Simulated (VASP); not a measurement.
VASP runs on SnS (space group Pnma) share one base input (PBE GGA, plane waves, VASP's PBE PAW potentials (set 64)) and change the settings named in each case.

### KPOINTS
```
Regular mesh
0
gamma
  2 4 3
0 0 0
```

File POSCAR:
```
SnS
1
   11.3920200000     0.0000000000     0.0000000000
    0.0000000000     3.9568600000     0.0000000000
    0.0000000000     0.0000000000     4.5328100000
Sn S
4 4
Direct
  0.6216300000   0.2500000000   0.3695400000
  0.3783700000   0.7500000000   0.6304600000
  0.8783700000   0.7500000000   0.8695400000
  0.1216300000   0.2500000000   0.1304600000
  0.3475000000   0.2500000000   0.0106000000
  0.6525000000   0.7500000000   0.9894000000
  0.1525000000   0.7500000000   0.5106000000
  0.8475000000   0.2500000000   0.4894000000
```

### INCAR
```
ALGO=Normal
EDIFF=1E-6
ENCUT=300
GGA=PE
ISIF=2
ISMEAR=0
LASPH=T
LCHARG=F
LMAXMIX=4
LREAL=F
LWAVE=F
NELM=100
PREC=Accurate
SIGMA=0.01
SYSTEM=SnS
```

POTCAR, in this order: Sn_d S (PBE.64 set). Program: vasp_std.

| change | E(σ→0) (eV/atom) | pressure (GPa) | gap on the mesh (eV) |
|---|---|---|---|
| base run | -4.4290 | 0.82 | 1.32 |
| GGA = PS | -4.7788 | -2.01 | 1.25 |
| GGA_COMPAT = .FALSE., LNONCOLLINEAR = .TRUE., LSORBIT = .TRUE., MAGMOM = 0.0 0.0 0.0 0.0 0.0 0.0 0.0 0.0 0.0 0.0 0.0 0.0 0.0 0.0 0.0 0.0 0.0 0.0 0.0 0.0 0.0 0.0 0.0 0.0, program vasp_ncl | -4.4502 | 0.79 | 1.30 |
| KPOINTS 1×2×2 Γ-centred mesh | -4.3275 | 1.57 | 1.22 |
 Energies of different potentials or functionals have different zeros. At this cut-off the stress carries a Pulay error, which pulls relaxed volumes low.

The structure comes from a computed database's SnS entry; how it stands against other phases isn't given here. The cell was not relaxed at this level, and it may have been scaled.
